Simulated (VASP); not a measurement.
# TiAs (Pm-3m) in VASP: further runs

The runs below take TiAs through single point, with PBE.

Everything below comes from runs of VASP 6.6.1. Logs are shortened: lines on timing, memory, paths and dates and some standing lists are left out, and cuts for length are marked.

### Step 1. The cell of the first run

The structure is cubic, space group Pm-3m (No. 221). Conventional cell: a = 3.195 Å, b = 3.195 Å, c = 3.195 Å, α = 90.00°, β = 90.00°, γ = 90.00°. Within 3.6 Å of Ti (site symmetry m-3m) lie 8 As at 2.77 Å and 6 Ti at 3.19 Å. As (site symmetry m-3m) has 8 Ti at 2.77 Å and 6 As at 3.19 Å within 3.6 Å.

### Step 2. Single point, PBE

INCAR reads:

```
SYSTEM = TiAs
PREC = Accurate ; ENCUT = 500
EDIFF = 1E-6 ; ISMEAR = 1
SIGMA = 0.1 ; LREAL = .FALSE.
LASPH = .TRUE. ; NELM = 120
ALGO = Normal ; ISIF = 2
LWAVE = .FALSE. ; LCHARG = .FALSE.
GGA = PE ; NBANDS = 16
GGA_COMPAT = .FALSE.
```

KPOINTS reads:

```
Automatic mesh
0
G
  18 18 18
  0 0 0
```

POSCAR reads:

```
TiAs
1.0
    3.1946097037      0.0000000000      0.0000000000
    0.0000000000      3.1946097037      0.0000000000
    0.0000000000      0.0000000000      3.1946097037
Ti As
1 1
Direct
    0.5000000000      0.5000000000      0.5000000000
    0.0000000000      0.0000000000      0.0000000000
```

Potentials or basis: VASP PAW PBE potentials, release 64 (Ti_sv, As).

Command:

```bash
$ cat potpaw_PBE.64/Ti_sv/POTCAR potpaw_PBE.64/As/POTCAR > POTCAR
$ mpirun -np 1 vasp_std > vasp.out
```

OUTCAR:

```text
SYSTEM = TiAs
   PREC = Accurate
   ENCUT = 500
   EDIFF = 1E-6
   ISMEAR = 1
   LREAL = .FALSE.
   LASPH = .TRUE.
   NELM = 120
   ISIF = 2
   GGA = PE

 ion  position               nearest neighbor table
   1  0.500  0.500  0.500-   2 2.77   2 2.77   2 2.77   2 2.77   2 2.77   2 2.77   2 2.77   2 2.77

   2  0.000  0.000  0.000-   1 2.77   1 2.77   1 2.77   1 2.77   1 2.77   1 2.77   1 2.77   1 2.77

  LATTYP: Found a simple cubic cell.
 ALAT       =     3.1946097037

  Lattice vectors:

 A1 = (   3.1946097037,   0.0000000000,   0.0000000000)
 A2 = (   0.0000000000,   3.1946097037,   0.0000000000)
 A3 = (   0.0000000000,   0.0000000000,   3.1946097037)

Analysis of symmetry for initial positions (statically):
=====================================================================
 Subroutine PRICEL returns:
 Original cell was already a primitive cell.

 Routine SETGRP: Setting up the symmetry group for a
 simple cubic supercell.

 Subroutine GETGRP returns: Found 48 space group operations
 (whereof 48 operations were pure point group operations)
 out of a pool of 48 trial point group operations.

The static configuration has the point symmetry O_h .

Analysis of symmetry for dynamics (positions and initial velocities):
=====================================================================
 Subroutine PRICEL returns:
 Original cell was already a primitive cell.

 Routine SETGRP: Setting up the symmetry group for a
 simple cubic supercell.

 Subroutine GETGRP returns: Found 48 space group operations
 (whereof 48 operations were pure point group operations)
 out of a pool of 48 trial point group operations.

The dynamic configuration has the point symmetry O_h .

 Subroutine INISYM returns: Found 48 space group operations
 (whereof 48 operations are pure point group operations),
 and found     1 'primitive' translations

----------------------------------------------------------------------------------------

                                     Primitive cell

  volume of cell :      32.6027

  direct lattice vectors                    reciprocal lattice vectors
     3.194609704  0.000000000  0.000000000     0.313027284  0.000000000  0.000000000
     0.000000000  3.194609704  0.000000000     0.000000000  0.313027284  0.000000000
     0.000000000  0.000000000  3.194609704     0.000000000  0.000000000  0.313027284

  length of vectors
     3.194609704  3.194609704  3.194609704     0.313027284  0.313027284  0.313027284

  position of ions in fractional coordinates (direct lattice)
     0.500000000  0.500000000  0.500000000
     0.000000000  0.000000000  0.000000000

  ion indices of the primitive-cell ions
   primitive index   ion index
                 1           1
                 2           2

----------------------------------------------------------------------------------------

 KPOINTS: Automatic mesh

Automatic generation of k-mesh.
 Grid dimensions read from file:
 generate k-points for:   18   18   18

 Generating k-lattice:

  Cartesian coordinates                     Fractional coordinates (reciprocal lattice)
     0.017390405  0.000000000  0.000000000     0.055555556  0.000000000  0.000000000
     0.000000000  0.017390405  0.000000000     0.000000000  0.055555556  0.000000000
     0.000000000  0.000000000  0.017390405     0.000000000  0.000000000  0.055555556

  Length of vectors
     0.017390405  0.017390405  0.017390405

  Shift w.r.t. Gamma in fractional coordinates (k-lattice)
     0.000000000  0.000000000  0.000000000

 Subroutine IBZKPT returns following result:
 ===========================================

 Found    220 irreducible k-points:

 Following reciprocal coordinates:
            Coordinates               Weight
  0.000000  0.000000  0.000000      1.000000
  0.055556  0.000000  0.000000      6.000000
  0.111111  0.000000  0.000000      6.000000
  0.166667  0.000000  0.000000      6.000000
  0.222222  0.000000  0.000000      6.000000
  0.277778  0.000000  0.000000      6.000000
[... 16 lines left out ...]
  0.277778  0.111111  0.000000     24.000000
  0.333333  0.111111  0.000000     24.000000
 [... further k-points ...]
   k-points           NKPTS =    220   k-points in BZ     NKDIM =    220   number of bands    NBANDS=     16
   number of dos      NEDOS =    301   number of ions     NIONS =      2
   total plane-waves  NPLWV =  13824
   dimension x,y,z NGX =    24 NGY =   24 NGZ =   24
   dimension x,y,z NGXF=    48 NGYF=   48 NGZF=   48
   ions per type =               1   1
   NGX,Y,Z   is equivalent  to a cutoff of  12.49, 12.49, 12.49 a.u.
   NGXF,Y,Z  is equivalent  to a cutoff of  24.98, 24.98, 24.98 a.u.
 SYSTEM =  TiAs
   PREC   = accura    normal or accurate (medium, high low for compatibility)
   ISTART =      0    job   : 0-new  1-cont  2-samecut
   ICHARG =      2    charge: 1-file 2-atom 10-const
   ISPIN  =      1    spin polarized calculation?
   LNONCOLLINEAR =      F non collinear calculations
   LSORBIT =      F    spin-orbit coupling
   LASPH  =      T    aspherical Exc in radial PAW
   ENCUT  =  500.0 eV  36.75 Ry    6.06 a.u.   5.82  5.82  5.82*2*pi/ulx,y,z
   NELM   =    120;   NELMIN=  2; NELMDL= -5     # of ELM steps
   EDIFF  = 0.1E-05   stopping-criterion for ELM
   LREAL  =      F    real-space projection
   EDIFFG = 0.1E-04   stopping-criterion for IOM
   NSW    =      0    number of steps for IOM
   IBRION =     -1    ionic relax: 0-MD 1-quasi-New 2-CG
   NFREE  =      0    steps in history (QN), initial steepest desc. (CG)
   ISIF   =      2    stress and relaxation
   ISYM   =      2    0-nonsym 1-usesym 2-fastsym
   POTIM  = 0.5000    time-step for ionic-motion
   TEBEG  =    0.0;   TEEND  =   0.0 temperature during run
   PSTRESS=    0.0 pullay stress
   NELECT =      17.0000    total number of electrons
   NUPDOWN=      -1.0000    fix difference up-down
   EMIN   =  10.00;   EMAX   =-10.00  energy-range for DOS
   EFERMI =   0.00;   METHOD = LEGACY
   ISMEAR =     1;   SIGMA  =   0.10  broadening in eV -4-tet -1-fermi 0-gaus
   EFERMI_NEDOS =   21; number of points for ismear=-14 and -15
   IALGO  =     38    algorithm
   IMIX   =      4    mixing-type and parameters
     AMIX     =   0.40;   BMIX     =  1.00
     AMIX_MAG =   1.60;   BMIX_MAG =  1.00
  volume/ion in A,a.u.               =      16.30       110.01
  Fermi-wavevector in a.u.,A,eV,Ry     =   1.317670  2.490035 23.623174  1.736254
  Thomas-Fermi vector in A             =   2.447695
   LORBIT       =      0    0 simple, 1 ext, 2 COOP (PROOUT), +10 PAW based schemes
   GGA     = PE    functional components
   LHFCALC =     F    Hartree Fock is set to
   AEXX    =    0.0000 exact exchange contribution
   IVDW    =     0    specifies the selected vdW correction
   LEPSILON=     F    determine dielectric tensor
   LRPA    =     F    only Hartree local field effects (RPA)
 non-spin polarized calculation
 Methfessel and Paxton  Order N= 1 SIGMA  =   0.10
  energy-cutoff  :      500.00
  volume of cell :       32.60
 maximum number of plane-waves:       849
 NGX is ok and might be reduce to    24
   NGX = 11   NGY = 11   NGZ = 11

 number of electron      16.9999996 magnetization

 Free energy of the ion-electron system (eV)
  ---------------------------------------------------
  ext. energy  EPLUGINS =         0.00000000
  ---------------------------------------------------
  free energy    TOTEN  =       -13.65588224 eV

  energy without entropy =      -13.65561978  energy(sigma->0) =      -13.65579475

 E-fermi :   8.5033     XC(G=0): -11.6053

 val. band max:        8.5023697904   @ k =   0.2222   0.1111   0.0556
 cond. band min:       8.5064241779   @ k =   0.3333   0.3333   0.0000
 fundamental gap:      0.0040543876
 Fermi energy:         8.5033302042

 k-point     1 :       0.0000    0.0000    0.0000
  band No.  band energies     occupation
      1     -48.3801      2.00000
      2     -24.5838      2.00000
      3     -24.5838      2.00000
      4     -24.5838      2.00000
      5      -4.7576      2.00000
      6       7.2680      2.00000
[... 8 lines left out ...]
     15      17.6681      0.00000
     16      17.6681      0.00000

 k-point     2 :       0.0556    0.0000    0.0000
  band No.  band energies     occupation
      1     -48.3797      2.00000
      2     -24.5889      2.00000
      3     -24.5833      2.00000
      4     -24.5833      2.00000
      5      -4.7172      2.00000
      6       7.1016      2.00000
[... 8 lines left out ...]
     15      17.6076      0.00000
     16      17.8154      0.00000

 k-point     3 :       0.1111    0.0000    0.0000
  band No.  band energies     occupation
      1     -48.3785      2.00000
      2     -24.6035      2.00000
      3     -24.5819      2.00000
      4     -24.5819      2.00000
      5      -4.5972      2.00000
      6       6.5909      2.00000
[... 8 lines left out ...]
     15      17.4322      0.00000
     16      18.2955      0.00000

 k-point     4 :       0.1667    0.0000    0.0000
  band No.  band energies     occupation
      1     -48.3766      2.00000
      2     -24.6257      2.00000
      3     -24.5797      2.00000
      4     -24.5797      2.00000
      5      -4.4021      2.00000
      6       5.8152      2.00000
[... 8 lines left out ...]
     15      17.1603      0.00000
     16      19.1500      0.00000
[... 324 lines left out ...]
 k-point    22 :       0.2222    0.1111    0.0000
  band No.  band energies     occupation
      1     -48.3727      2.00000
      2     -24.6506      2.00000
      3     -24.5961      2.00000
      4     -24.5753      2.00000
      5      -3.9969      2.00000
      6       5.0332      2.00000
[... 8 lines left out ...]
     15      17.6173      0.00000
     16      20.0463      0.00000

 k-point    23 :       0.2778    0.1111    0.0000
  band No.  band energies     occupation
      1     -48.3703      2.00000
      2     -24.6792      2.00000
      3     -24.5931      2.00000
      4     -24.5725      2.00000
      5      -3.6921      2.00000
      6       4.1561      2.00000
[... 8 lines left out ...]
     15      17.4848      0.00000
     16      19.1564      0.00000

 k-point    24 :       0.3333    0.1111    0.0000
  band No.  band energies     occupation
      1     -48.3680      2.00000
      2     -24.7060      2.00000
      3     -24.5902      2.00000
      4     -24.5699      2.00000
      5      -3.3606      2.00000
      6       3.3513      2.00000
[... 8 lines left out ...]
     15      17.4227      0.00000
     16      18.2396      0.00000

 [... further k-points ...]
[... 5 lines left out ...]
  --------------------------------------------------------------------------------------
  -------------------------------------------------------------------------------------
  Total        0.0313994      0.0313994      0.0313994      0.0000000      0.0000000      0.0000000
  in kB        1.5430457      1.5430457      1.5430457      0.0000000      0.0000000      0.0000000
  external PRESSURE =       1.5430457 kB  Pullay stress =       0.0000000 kB

 VOLUME and BASIS-vectors are now :
 -----------------------------------------------------------------------------
  energy-cutoff  :      500.00
  volume of cell :       32.60
      direct lattice vectors                 reciprocal lattice vectors
     3.194609704  0.000000000  0.000000000     0.313027284  0.000000000  0.000000000
     0.000000000  3.194609704  0.000000000     0.000000000  0.313027284  0.000000000
     0.000000000  0.000000000  3.194609704     0.000000000  0.000000000  0.313027284

 POSITION                                       TOTAL-FORCE (eV/Angst)
 -----------------------------------------------------------------------------------
      1.59730      1.59730      1.59730         0.000000      0.000000      0.000000
      0.00000      0.00000      0.00000         0.000000      0.000000      0.000000
 -----------------------------------------------------------------------------------
    total drift:                                0.000000      0.000000     -0.000000

  FREE ENERGIE OF THE ION-ELECTRON SYSTEM (eV)
  ---------------------------------------------------
  free  energy   TOTEN  =       -13.6558822372 eV

  energy  without entropy=      -13.6556197806  energy(sigma->0) =      -13.65579475
```

Run time: 63 s. Hardware: 1 thread of Intel Xeon 8481C, shared host; peak memory 0.23 GiB.

Results:

```yaml
Free_energy: -13.6559 eV
Pressure: 0.2 GPa
Band_gap_on_the_k_mesh: zero (an odd number of electrons rules out a gap without spin polarisation)
```

Caveat: an odd number of electrons without spin polarisation forces a metal; a magnetic or distorted state may lie lower.

### Step 3. Single point, PBE

INCAR reads:

```
PREC     = Accurate       # precision mode
ENCUT    = 500            # plane-wave cutoff, eV
EDIFF    = 1E-6           # SCF threshold, eV
ISMEAR   = 0              # smearing method
SIGMA    = 0.1            # smearing width, eV
LREAL    = False          # projectors in reciprocal space
LASPH    = True           # aspherical terms in the spheres
NELM     = 120            # most SCF steps
ALGO     = Normal         # electronic algorithm
ISIF     = 2              # what is computed and relaxed
LWAVE    = False          # write WAVECAR
LCHARG   = False          # write CHGCAR
GGA      = PE             # functional
NBANDS   = 16             # bands
GGA_COMPAT= False
```

KPOINTS reads:

```
Automatic mesh
0
Gamma
  18 18 18
```

POSCAR is that of step 2.

Potentials or basis: VASP PAW PBE potentials, release 64 (Ti_sv, As).

Command:

```bash
$ cat potpaw_PBE.64/Ti_sv/POTCAR potpaw_PBE.64/As/POTCAR > POTCAR
$ mpirun -np 1 vasp_std > vasp.out
```

Wall time 79 s (1 thread of Intel Xeon (Emerald Rapids), shared host); peak memory 0.23 GiB.

The run converged. Its results:

```
Free energy            : -13.6620 eV
Pressure               : 0.2 GPa
Band gap on the k mesh : zero (an odd number of electrons rules out a gap without spin polarisation)
```

Levels at points of the mesh, in eV from the Fermi level:
| k point | band 4 | band 5 | band 6 | band 7 | band 8 | band 9 | band 10 | band 11 | band 12 | band 13 |
| --- | --- | --- | --- | --- | --- | --- | --- | --- | --- | --- |
| (0.00, 0.00, 0.00) | -33.09 | -13.27 | -1.24 | -1.24 | 0.78 | 0.78 | 0.78 | 1.85 | 1.85 | 1.85 |
| (0.50, 0.00, 0.00) | -33.08 | -11.30 | -6.63 | -0.96 | -0.96 | -0.47 | 2.00 | 2.71 | 5.54 | 5.54 |
| (0.50, 0.50, 0.00) | -33.06 | -10.34 | -4.30 | -4.30 | -1.26 | 0.82 | 0.82 | 2.16 | 2.72 | 3.02 |
| (0.50, 0.50, 0.50) | -33.21 | -8.28 | -4.75 | -4.75 | -4.75 | 2.79 | 2.79 | 3.20 | 3.20 | 3.20 |

Caveat: an odd number of electrons without spin polarisation forces a metal; a magnetic or distorted state may lie lower.
